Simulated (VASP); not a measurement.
H on the O site in a 72-atom supercell of SiO2 (space group P3_121). Level of theory: PBE GGA, VASP's PBE PAW potentials (set 64) (plane waves; VASP 6.6.1). Numerical set-up: PREC = Normal, LREAL = Auto, EDIFF = 1E-5, 400 eV cut-off, 1×1×1 Γ-centred mesh, Gaussian smearing of 0.050 eV, potentials Si O H.

The supercell is sampled at Γ alone, which is coarse: total energies, pressure and levels can be off, energies of defects by several tenths of an eV.

The cell is small, and no image-charge or alignment corrections are applied, so charged states are rough. Cells without a magnetic element ran without spin where the electron count is even or the host is a metal, so triplet states are missed.

| charge q | E(defect, q) − E(host) (eV) |
|---|---|
| +1 | 3.579 |
| 0 | 8.170 |

In the host supercell the valence-band maximum lies at 0.663 eV and the gap is 5.72 eV.

### Question
With the elements' solids or diatomic molecules as reservoirs (μ(O) = -4.944 eV, μ(H) = -3.380 eV), what is the formation energy of the neutral defect?

### Answer
E_f = 8.170 − (-3.380) + (-4.944) = 6.61 eV. (PBE overbinds O₂, which shifts this value.)

### Question
Which of these charge states are stable as the Fermi level moves from the valence to the conduction band, and where are the transition levels above the valence-band maximum?

### Answer
With E_f(q) = E(q) − E(host) + q(E_VBM + E_F) + const, the lowest state runs +1 → 0, with ε(+1/0) = 3.93 eV. Negative states are not part of this set.

Runs of the series that failed, ran out of time, didn't relax or are held back are left out.

The neutral defect ran spin-polarised with one unpaired electron, the +1 state and the host without spin.
